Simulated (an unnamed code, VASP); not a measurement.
# CdSe in two plane-wave programs, part 2 of 2

Aim: how closely do two programs agree when they are given the same cell, functional and k mesh? The cell is taken from a series of runs on this material, whose earlier steps may have relaxed, scaled, displaced or heated it; both programs get it as it stands.

VASP 6.6.1 and the unnamed code.

So far: Set-up; VASP: relaxation of cell and atoms, PBEsol.

### 3. The unnamed code: relaxation of cell and atoms, PBEsol

Level of this step: the unnamed code beside VASP: Kohn-Sham DFT, plane waves, PBEsol (unnamed code).

The unnamed code runs on its PAW soft_1 files.

The same cell, functional, mesh and smearing now go to the unnamed code.

Input file input.yaml:

```yaml
crystal:
  lattice:
    - [4.3, 0.0, 0.0]
    - [-2.15, 3.72390924, 0.0]
    - [0.0, 0.0, 7.01]
  atoms:
    - { symbol: Cd, position: [0.33333333, 0.66666667, 0.0] }
    - { symbol: Cd, position: [0.66666667, 0.33333333, 0.5] }
    - { symbol: Se, position: [0.66666667, 0.33333333, 0.1245763] }
    - { symbol: Se, position: [0.33333333, 0.66666667, 0.6245763] }
kpoints:
  mp_grid: { grid: [8, 8, 4] }
scf:
  occupations: { method: fermi_dirac, width: 0.02 }
hamiltonian:
  xc: pbesol
  pseudopotentials: { kind: paw, paw: { folder: soft_1 }, xc_functional: pbe }
basis:
  ecutwfc: 600
output:
  forces: true
  stress: true
relax:
  f_tol: 0.005
  max_steps: 70
  cell: { stress_tol: 0.02, p_target: 0 }
```

On the command line:

```sh
$ dft run input.yaml --threads 4 --pin off --max-ram 10240MiB --backend cpu --events-out ev --progress --plain --runs-dir out
```

Numbers of over 12 decimals in the logs are rounded to 6 here.

The log of the run:

```text
Engine: dft, aarch64-unknown-linux-gnu
Pseudopotentials: kind: paw
Pseudopotential: Cd, paw, valence charge 20, recommended cutoff 420 eV (normal), soft_1/Cd.paw
Pseudopotential: Se, paw, valence charge 16, recommended cutoff 420 eV (normal), soft_1/Se.paw
Functional definition: PBEsol
  exchange = pbesol_x
  correlation = pbesol_c
Crystal: 4 atoms, lattice volume = 112.250 Å³
Basis set: ecut = 600 eV, 3791 PW (Γ), exchange–correlation on 72×72×120 points (8 copies of the dense FFT grid, shifted against one another)
Bands: 44, of which v1, the nominal top of the filled ones, is band 36 counted from 1 (35 counted from 0)
Symmetry: 12 space group operations
Space group: P63mc (ITA 186), of the structure as read, at distance tolerance 4.8e-5 Å
k-points: 30 of 256 (time reversal used)
Non-local potential: Cd, projectors of the file, l = 0: 3, l = 1: 2, l = 2: 2, l = 3: 1
Non-local potential: Se, projectors of the file, l = 0: 2, l = 1: 2, l = 2: 3, l = 3: 1
PAW form: soft (Blöchl's): semilocal exchange-correlation on the pseudo side does not see the compensation charge
PAW frozen core: Cd, regenerated for the run's functional, and the local potential with it (the file was generated under x = pbe(κ = 0.804, μ = 0.219515), c = pbe(β = 0.066725))
PAW frozen core: Se, regenerated for the run's functional, and the local potential with it (the file was generated under x = pbe(κ = 0.804, μ = 0.219515), c = pbe(β = 0.066725))
PAW one-centre angular grid: Cd, 590 points (default); XC on 64 Gauss nodes
PAW one-centre angular grid: Se, 590 points (default); XC on 64 Gauss nodes
Initial density: superposition of atomic densities (chi_scale 0.1, normalization cell, long waves kept (reshape's long-wave potential 0.00 eV rms))
Initial wavefunctions: pseudopotential atomic-orbital guess
Functional: x = pbesol(κ = 0.804, μ = 0.123457), c = pbesol(β = 0.046)
SCF iter   1: F=—  HF=-27220.039374 eV  |F-HF|=—  |Δ(HF+E_count)|=         —  Δρ=4.91e-2  dr2=2.75e0  ethr=3.10e-3  ⟨swp⟩=6.3  Hψ=4866  notcnv=0
preconditioner: auto → Resta (q_TF=auto, 2.534 Å⁻¹)  ε∞=3.7  [insulator: Δε(μ)=0.237 eV  Ē_g=12.773 eV  σ=0.020 eV  W_gap=0.99  n_scr=34 (ndim 8)  ℏωp=21.0 eV  f_vac=0.162  D(μ)=0.00/eV (n_scr^D=0)  ε∞_Penn≈3.7]
SCF iter   2: F=—  HF=-27219.084172 eV  |F-HF|=—  |Δ(HF+E_count)|=   9.55e-1  Δρ=1.83e-2  dr2=2.79e-1  ethr=3.10e-3  ⟨swp⟩=2.8  Hψ=2269  notcnv=0  defer=90
SCF iter   3: F=—  HF=-27218.979458 eV  |F-HF|=—  |Δ(HF+E_count)|=   1.05e-1  Δρ=7.79e-3  dr2=4.54e-2  ethr=3.87e-4  ⟨swp⟩=3.1  Hψ=2421  notcnv=0  defer=90
SCF iter   4: F=—  HF=-27218.968601 eV  |F-HF|=—  |Δ(HF+E_count)|=   1.09e-2  Δρ=1.11e-3  dr2=2.95e-3  ethr=6.31e-5  ⟨swp⟩=2.4  Hψ=2373  notcnv=0  defer=90
SCF iter   5: F=—  HF=-27218.968979 eV  |F-HF|=—  |Δ(HF+E_count)|=   3.78e-4  Δρ=5.59e-4  dr2=4.09e-4  ethr=4.09e-6  ⟨swp⟩=2.0  Hψ=2220  notcnv=0  defer=90
SCF iter   6: F=—  HF=-27218.969146 eV  |F-HF|=—  |Δ(HF+E_count)|=   1.67e-4  Δρ=2.25e-4  dr2=9.20e-5  ethr=5.69e-7  ⟨swp⟩=2.0  Hψ=2096  notcnv=0  defer=90
SCF iter   7: F=—  HF=-27218.969262 eV  |F-HF|=—  |Δ(HF+E_count)|=   1.16e-4  Δρ=4.40e-5  dr2=3.26e-6  ethr=1.28e-7  ⟨swp⟩=2.0  Hψ=1793  notcnv=0  defer=90
SCF iter   8: F=—  HF=-27218.969271 eV  |F-HF|=—  |Δ(HF+E_count)|=   8.85e-6  Δρ=8.99e-6  dr2=1.23e-7  ethr=4.52e-9  ⟨swp⟩=2.0  Hψ=2070  notcnv=0  defer=90
SCF iter   9: F=-27218.969271 eV  HF=-27218.969271 eV  |F-HF|=9.40e-9  |Δ(HF+E_count)|=   3.74e-7  Δρ=1.71e-6  dr2=5.40e-9  ethr=1.39e-10  ⟨swp⟩=4.4  Hψ=4036  notcnv=0
SCF 1 converged in 9 iterations: F = -27218.969271 eV  dr2 = 5.40e-9
  greatest PAW one-centre occupation: 1.000 electrons in one spin orbital (limit 2), on the Cd atom at site 0 (counted from 0), in its partial waves of l = 0
relax step   1: F+E_penalty+E_count = -27218.96927094 eV  Δ(F+E_penalty+E_count) = +0.000e0 eV  max|allowed force component| = 1.737e-2 eV/Å  Δτ_max = 0.0000 Å  P = +0.132 GPa  Ω = 112.250 Å³  (9 SCF iters, dr2 threshold 1.00e-7 eV, accepted)
[...]
relax step   2: F+E_penalty+E_count = -27218.96944356 eV  Δ(F+E_penalty+E_count) = -1.726e-4 eV  max|allowed force component| = 4.424e-5 eV/Å  Δτ_max = 0.0009 Å  P = -0.047 GPa  Ω = 112.636 Å³  energy of the carried Pulay correction = -7.841e-6 eV  (4 SCF iters, dr2 threshold 1.48e-7 eV, accepted)
[...]
relax step   3: F+E_penalty+E_count = -27218.96946049 eV  Δ(F+E_penalty+E_count) = -1.693e-5 eV  max|allowed force component| = 6.101e-4 eV/Å  Δτ_max = 0.0000 Å  P = -0.002 GPa  Ω = 112.539 Å³  energy of the carried Pulay correction = -5.875e-6 eV  (4 SCF iters, dr2 threshold 6.51e-9 eV, accepted)
[...]
relax step   4: F+E_penalty+E_count = -27218.96946641 eV  Δ(F+E_penalty+E_count) = -5.919e-6 eV  max|allowed force component| = 6.105e-4 eV/Å  Δτ_max = 0.0000 Å  P = -0.002 GPa  Ω = 112.539 Å³  stress off target by 2.98e-3 GPa  SCF on the basis re-selected at this cell (its energy is not comparable with the rows above)  (5 SCF iters)
basis re-selected at this cell: Δ(F+E_penalty+E_count) = -5.919e-6 eV, ΔP = +0.000 GPa vs the last step (what re-selecting the basis moved, of the pressure what is left beyond the Pulay correction that the steps carried, after the strain that the cell walked since its last selection, with what the two solves' SCF thresholds leave and, on support functions, any second-order correction that the steps lacked; it is no m [...]
SCF converged after 5 iterations
Free energy (F): -27218.969466 eV
Harris-Foulkes:  -27218.969466 eV  (|F-HF|=7.28e-11)
Internal energy: -27218.969466 eV  (E = F + TS)
E sigma→0 (E₀):  -27218.969466 eV
Fermi energy:    7.438874 eV
--- Per-component energies (eV) ---
  E_band       = -1802.902544
  E_kinetic    = 1102.914558
  E_local      = -13278.689813  (includes V_loc(G=0)·N_el)
  E_nonlocal   = -459.068312
  E_hartree    = 6447.990782
  E_xc         = -479.874902
  E_vxc        = -571.693008  (∫ρ·V_xc dr)
  E_paw        = -12232.253573  (= ΣΔE_a)
  E_vpaw       = -1492.347273  (= ΣTr[D̂ρ^β])
  E_aug_tail   = -0.000153  (compensation charges beyond the density's cutoff)
  E_ewald      = -8322.688878
  E_core_change = 2.700825  (= ΣΔE_core)
  E_smearing   = -0.000000  (= −TS)
  E_closure    = -0.000000  (closes the sum)
  Σ components = -27218.969466   (vs F -27218.969466, Δ=0.00e0)
--- Forces (eV/Å), atoms counted from 1 ---
  atom   1  Cd    -0.00000000     0.00000000     0.00061038
  atom   2  Cd     0.00000000    -0.00000000     0.00061038
  atom   3  Se     0.00000000    -0.00000000    -0.00061053
  atom   4  Se    -0.00000000     0.00000000    -0.00061053
  max |Σ_I F_I| component: 2.97e-7 eV/Å
--- Stress (GPa, compression-positive) ---
       -0.002976       0.000000       0.000000
        0.000000      -0.002976       0.000000
        0.000000       0.000000      -0.000208
  P = ⅓ Tr σ = -0.0021 GPa (-0.021 kbar)
--- Relaxed structure (3 steps of the walk, 3 accepted, 1 SCFs on fresh bases) ---
  F+E_penalty+E_count = -27218.96946641 eV   max|allowed force component| = 6.105e-4 eV/Å   (the final SCF, on the basis selected at the relaxed cell)
  cell:  # Å, volume = 112.5386 Å³
    - [4.301996, 0.0, 0]
    - [-2.150998, 3.725638, 0]
    - [0, 0, 7.021517]
  atoms:
    - { symbol: Cd, position: [0.333333, 0.666667, 0.000128092] }
    - { symbol: Cd, position: [0.666667, 0.333333, 0.500128] }
    - { symbol: Se, position: [0.666667, 0.333333, 0.124448] }
    - { symbol: Se, position: [0.333333, 0.666667, 0.624448] }
```

Elapsed: 12 s, on 4 threads of Arm Neoverse V2, shared host; peak memory 0.6 GiB.

### 4. Differences

Known differences besides the potentials themselves: the data sets hold 72 valence electrons in the unnamed code (on its PAW soft_1 files) and 36 in VASP; the cutoff is 600 eV in the unnamed code and 500 eV in VASP; the unnamed code makes its cores anew for this functional, VASP keeps those of its PBE data sets; the unnamed code adds a Pulay correction to the stress that steers its cell, VASP none. Total energies have different zeros and are not compared.

The two programs side by side:

```
                                         quantity  unnamed   VASP  difference
                                      volume (Å³)  112.54  113.26     -0.64 %
edge a after relaxation, in the typed setting (Å)   4.302   4.311     -0.22 %
edge c after relaxation, in the typed setting (Å)   7.021   7.036     -0.21 %
```

### 5. Results

```json
{
  "difference in volume (relaxation of cell and atoms, PBEsol)": "-0.64 %"
}
```

What this shows: The difference in volume is -0.64 % (relaxation of cell and atoms, PBEsol), within the 1.2 % picked in this series as the mark of a large difference, as far as the stopping tolerances let one tell. The data sets hold unlike numbers of valence electrons (72 in the unnamed code and 36 in VASP), so part of the differences may come from the potentials. How closely two codes agree says nothing of how well the functional describes the real material.

[Lines on the potential files, build, host, timing and source positions are cut from VASP's logs without a mark.]

[Logs are printed without paths, hosts, clocks, repeated set-up lines and the standing remarks that a program may print on its own settings, such as how far it seeks lower states.]

[Hosts, paths, dates, database ids (printed as entryN), source tags and the programs' standing remarks are cut or masked in the printed files.]

[VASP runs that did not converge can be left out without a line of their own.]
